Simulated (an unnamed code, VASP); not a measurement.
**Te2Mo (2H-MoTe2 3 layers, 2H (AA')) in two plane-wave programs**

Aim: how closely do two programs agree when they are given the same cell, functional and k mesh? Of the first pair: The structure shown is the start of the unnamed-code relaxation below; VASP solves that cell, so the two are compared at the walk's first step.

Calculated with the unnamed code; plane waves, with VASP 6.6.1 beside it; PBE with D4.

## 1. The structure

The cell holds 9 atoms: 6 Te and 3 Mo. Its edges and angles: a = 3.550 Å, b = 3.550 Å, c = 59.645 Å, α = 90.0°, β = 90.0°, γ = 120.0°. Vacuum lies along c. The height across the vacuum is the one that the program set for its solve, not the one typed.

## 2. The unnamed code: relaxation, PBE with D4

The unnamed code runs on its default PAW (the set named soft_2) files.

The two programs are compared at the cell with which this relaxation starts, whose forces are those of its first step.

The input, input.yaml:

```yaml
crystal:
  lattice:
    - [3.55, 0.0, 0.0]
    - [-1.775, 3.0743901834, 0.0]
    - [0.0, 0.0, 35.9223078919]
  atoms:
    - { symbol: Te, position: [0.3333333333, 0.6666666667, 0.2505406954] }
    - { symbol: Mo, position: [0.0, 0.0, 0.3030721564] }
    - { symbol: Te, position: [0.3333333333, 0.6666666667, 0.3556036174] }
    - { symbol: Te, position: [0.0, 0.0, 0.447468539] }
    - { symbol: Mo, position: [0.3333333333, 0.6666666667, 0.5] }
    - { symbol: Te, position: [0.0, 0.0, 0.552531461] }
    - { symbol: Te, position: [0.3333333333, 0.6666666667, 0.6443963826] }
    - { symbol: Mo, position: [0.0, 0.0, 0.6969278436] }
    - { symbol: Te, position: [0.3333333333, 0.6666666667, 0.7494593046] }
  periodic: [true, true, false]
kpoints:
  mp_grid: { grid: [12, 12, 1] }
hamiltonian:
  xc: pbe
  dispersion: d4
scf:
  occupations: { method: fermi_dirac, width: 0.05 }
  convergence: { dr2_threshold: 1.0e-09 }
relax:
  f_tol: 0.004
  max_steps: 90
  cell: {}
output:
  write_potential: true
  write_density: true
  volumetric_format: npy
```

Launch:

```
$ dft run input.yaml --threads 8 --pin off --max-ram 12288MiB --backend cpu --events-out ev --progress --plain --runs-dir out
```

Numbers of over 12 decimals in the logs are rounded to 6 here.

Output:

```text
Warning: crystal.periodic: the lattice vector that does not repeat stood 0.000° off the slab's normal, 35.922 Å along it as the deck builds it. The run solves the slab on a vector along the normal, 59.645 Å long, with every atom where it was (on the deck's vector they left 18.00 Å outside them, and the widest stretch free of ions among them is 3.30 Å). A fractional position that the run reports is one of the run's ce [...]
Warning: relax.cell: scf.convergence.dr2_threshold = 1e-9 eV is looser than the 1.15435632302e-10 eV advised for a relaxation that steers and ends on the stress (1e-10 eV for each atom of the cell: 9, times the square of relax.cell.stress_2d_tol = 0.05 N/m over 27.9 Å (the atoms' height at the walk's start and 5 Å past either face), 1.791e-2 GPa, over a crystal's default 0.05). What an SCF threshold leaves in a stress goes as its square root, and in the free energy as the threshold itself, and one threshold admits the most on a small cell: [figures from the program's tests cut] Set scf.convergence.dr2_threshold to 1.15435632302e-10 eV or tighter. [rest of the remark cut]
crystal.periodic: the lattice vector that does not repeat stood 0.000° off the slab's normal, 35.922 Å along it as the deck builds it. The run solves the slab on a vector along the normal, 59.645 Å long, with every atom where it was (on the deck's vector they left 18.00 Å outside them, and the widest stretch free of ions among them is 3.30 Å). A fractional position that the run reports is one of the run's cell, which [...]
Engine: dft, aarch64-unknown-linux-gnu
Pseudopotentials: kind: paw
Pseudopotential: Te, paw, valence charge 16, recommended cutoff 420 eV (normal), Te.paw
Pseudopotential: Mo, paw, valence charge 14, recommended cutoff 420 eV (normal), Mo.paw
Functional definition: PBE
  parameter kappa = 0.804
[...]
iter 1 solved again at ethr=5.07e-7 eV; its pass at ethr=3.10e-3 eV (dr2=6.99e-4 eV) is discarded
SCF iter   1: F=—  HF=-56754.795305 eV  |F-HF|=—  |Δ(HF+E_count)|=         —  Δρ=2.22e-5  dr2=4.45e-7  ethr=5.07e-7  ⟨swp⟩=6.1  Hψ=16607  notcnv=0
eigensolver tolerance schedule: the retry pair's looser diagonalisation over-reported the residual by 1569.59 of it (diagonalisation noise at 0.34 of the residual, at the tolerance the schedule requests for it); recorded, not acted on — ethr = c·dr2/N_el stays at c = 1.0e-1
preconditioner: auto → Resta (q_TF=auto, 2.116 Å⁻¹)  ε∞=3.3  [insulator: Δε(μ)=0.788 eV  Ē_g=7.200 eV  σ=0.050 eV  W_gap=1.00  n_scr=94 (ndim 8)  ℏωp=10.8 eV  f_vac=0.645  D(μ)=0.00/eV (n_scr^D=0)  ε∞_Penn≈3.3  vacuum switching on, ρ_ref=3.8e-3 e/Å³]
SCF iter   2: F=—  HF=-56754.795228 eV  |F-HF|=—  |Δ(HF+E_count)|=   7.72e-5  Δρ=1.09e-5  dr2=1.29e-7  ethr=3.22e-10  ⟨swp⟩=4.7  Hψ=4676  notcnv=0
SCF iter   3: F=—  HF=-56754.795228 eV  |F-HF|=—  |Δ(HF+E_count)|=   1.93e-7  Δρ=4.32e-6  dr2=2.57e-7  ethr=9.34e-11  ⟨swp⟩=3.0  Hψ=3243  notcnv=0
SCF iter   4: F=—  HF=-56754.795228 eV  |F-HF|=—  |Δ(HF+E_count)|=   2.30e-8  Δρ=1.79e-6  dr2=1.29e-8  ethr=9.34e-11  ⟨swp⟩=2.9  Hψ=2429  notcnv=0
SCF iter   5: F=—  HF=-56754.795228 eV  |F-HF|=—  |Δ(HF+E_count)|=   4.26e-9  Δρ=4.13e-7  dr2=3.56e-9  ethr=9.34e-12  ⟨swp⟩=3.2  Hψ=2630  notcnv=0
SCF iter   6: F=-56754.795228 eV  HF=-56754.795228 eV  |F-HF|=2.21e-9  |Δ(HF+E_count)|=  8.22e-10  Δρ=2.00e-7  dr2=1.21e-10  ethr=1.00e-12  ⟨swp⟩=15.2  Hψ=13123  notcnv=0
SCF 8 converged in 6 iterations: F = -56754.795228 eV  dr2 = 1.21e-10
relax step   8: F+E_penalty+E_count = -56754.79522836 eV  Δ(F+E_penalty+E_count) = +1.214e-3 eV  max|allowed force component| = 8.808e-4 eV/Å  Δτ_max = 0.0000 Å  P = +0.012 N/m  Ω = 633.359 Å³  fix = [c, alpha, beta]  reactions: c +0.000 N/m  stress off target by 1.19e-2 N/m on what of the cell is left free  SCF on the basis re-selected at this cell (its energy is not comparable with the rows above)  (6 SCF iters)
basis re-selected at this cell: Δ(F+E_penalty+E_count) = +1.214e-3 eV, ΔP = +0.004 N/m vs the last step (what re-selecting the basis moved, of the pressure what is left beyond the Pulay correction that the steps carried, after the strain that the cell walked since its last selection, with what the two solves' SCF thresholds leave and, on support functions, any second-order correction that the steps lacked; it is no m [...]
SCF converged after 6 iterations
Free energy (F): -56754.795228 eV
Harris-Foulkes:  -56754.795228 eV  (|F-HF|=2.21e-9)
Internal energy: -56754.795183 eV  (E = F + TS)
E sigma→0 (E₀):  -56754.795206 eV
Entropy (-TS):   -0.000045 eV (-0.005 meV/atom)
Fermi energy:    -4.285223 eV
--- Per-component energies (eV) ---
  E_band       = -4083.741135
  E_kinetic    = 2414.921512
  E_local      = -1339589.155424  (includes V_loc(G=0)·N_el)
  E_nonlocal   = -1428.952593
  E_hartree    = 669275.635691
  E_xc         = -1299.265475
  E_vxc        = -1316.214089  (∫ρ·V_xc dr)
  E_paw        = -37580.936072  (= ΣΔE_a)
  E_vpaw       = -2715.608670  (= ΣTr[D̂ρ^β])
  E_aug_tail   = -0.000888  (compensation charges beyond the density's cutoff)
  E_ewald      = 651457.709866
  E_disp       = -4.751800  (pairwise vdW)
  E_smearing   = -0.000045  (= −TS)
  E_closure    = -0.000000  (closes the sum)
  Σ components = -56754.795228   (vs F -56754.795228, Δ=0.00e0)
--- Forces (eV/Å), atoms counted from 1 ---
  atom   1  Te     0.00000000     0.00000000     0.00020306
  atom   2  Mo    -0.00000000    -0.00000000     0.00000514
  atom   3  Te     0.00000000     0.00000000    -0.00062301
  atom   4  Te    -0.00000000    -0.00000000     0.00088080
  atom   5  Mo     0.00000000     0.00000000     0.00000000
  atom   6  Te    -0.00000000    -0.00000000    -0.00088080
  atom   7  Te     0.00000000     0.00000000     0.00062301
  atom   8  Mo    -0.00000000    -0.00000000    -0.00000514
  atom   9  Te     0.00000000     0.00000000    -0.00020306
  max |Σ_I F_I| component: 2.08e-17 eV/Å
--- 2D stress c σ (N/m, compression-positive) ---
        0.011902       0.000000      -0.000000
        0.000000       0.011902      -0.000000
       -0.000000      -0.000000       0.000000
  P = ½ c Tr σ = 0.0119 N/m
--- Band table (eV; the first three rows and the last of 19) ---
  k-point 0: bands = ["-65.4834", "-65.4814", "-65.4814", "-41.4068", "-41.4068", "-41.3960", "-41.3960", "-41.3936", "-41.3936", "-41.3936", "-41.3936", "-41.3729", "-41.3729", "-41.3729", "-41.3729", "-41.3426", "-41.3426", "-41.3326", "-41.3326", "-41.3291", "-41.3291", "-41.3288", "-41.3288", "-41.3230", "-41.3148", "-41.3105", "-41.3103", "-41.3000", "-41.3000", "-41.3000", "-41.3000", "-41.2777", "-41.2777", "- [...]
  k-point 1: bands = ["-65.4828", "-65.4808", "-65.4808", "-41.4061", "-41.4051", "-41.3971", "-41.3945", "-41.3934", "-41.3934", "-41.3920", "-41.3919", "-41.3734", "-41.3734", "-41.3713", "-41.3713", "-41.3431", "-41.3430", "-41.3345", "-41.3328", "-41.3301", "-41.3299", "-41.3295", "-41.3292", "-41.3223", "-41.3139", "-41.3098", "-41.3097", "-41.3014", "-41.3014", "-41.3004", "-41.3003", "-41.2770", "-41.2770", "- [...]
  k-point 2: bands = ["-65.4810", "-65.4790", "-65.4790", "-41.4043", "-41.4006", "-41.4003", "-41.3933", "-41.3933", "-41.3904", "-41.3875", "-41.3875", "-41.3749", "-41.3749", "-41.3672", "-41.3672", "-41.3446", "-41.3440", "-41.3394", "-41.3334", "-41.3328", "-41.3326", "-41.3307", "-41.3301", "-41.3204", "-41.3116", "-41.3085", "-41.3084", "-41.3044", "-41.3044", "-41.3012", "-41.3012", "-41.2750", "-41.2750", "- [...]
  k-point 18: bands = ["-65.4724", "-65.4704", "-65.4704", "-41.4113", "-41.3953", "-41.3953", "-41.3889", "-41.3834", "-41.3829", "-41.3768", "-41.3768", "-41.3632", "-41.3632", "-41.3620", "-41.3587", "-41.3586", "-41.3507", "-41.3455", "-41.3450", "-41.3381", "-41.3380", "-41.3363", "-41.3362", "-41.3151", "-41.3098", "-41.3097", "-41.3075", "-41.3074", "-41.3011", "-41.3009", "-41.3008", "-41.2663", "-41.2663", " [...]
  the weakly bound empty levels are not read free of the cell's end (no_gap_told)
--- Relaxed structure (7 steps of the walk, 6 accepted, 1 SCFs on fresh bases) ---
  F+E_penalty+E_count = -56754.79522836 eV   max|allowed force component| = 8.808e-4 eV/Å   (the final SCF, on the basis selected at the relaxed cell)
  cell:  # Å, volume = 633.3589 Å³
    - [3.501660, 0, 0]
    - [-1.750830, 3.032527, 0]
    - [0, 0, 59.644616]
  atoms:
    - { symbol: Te, position: [0.333333, 0.666667, 0.155629] }
    - { symbol: Mo, position: [-1.092340812327852e-18, -2.1701890401338503e-17, 0.186046] }
    - { symbol: Te, position: [0.333333, 0.666667, 0.216505] }
    - { symbol: Te, position: [-3.7352429319516787e-19, -2.170189040133851e-17, 0.270699] }
    - { symbol: Mo, position: [0.333333, 0.666667, 0.301136] }
    - { symbol: Te, position: [3.7352429319516787e-19, -2.170189040133851e-17, 0.331573] }
    - { symbol: Te, position: [0.333333, 0.666667, 0.385768] }
    - { symbol: Mo, position: [1.092340812327846e-18, -2.1701890401338503e-17, 0.416227] }
    - { symbol: Te, position: [0.333333, 0.666667, 0.446644] }
```

It took 2.8 min on 8 threads of Arm Neoverse V1, shared host.

[end of part 1 of 2]

[Lines on the potential files, build, host, timing and source positions are cut from VASP's logs without a mark.]

[Logs are printed without paths, hosts, clocks, repeated set-up lines and the standing remarks that a program may print on its own settings, such as how far it seeks lower states.]

[Hosts, paths, dates, database ids (printed as entryN), source tags and the programs' standing remarks are cut or masked in the printed files.]

[VASP runs that did not converge can be left out without a line of their own.]
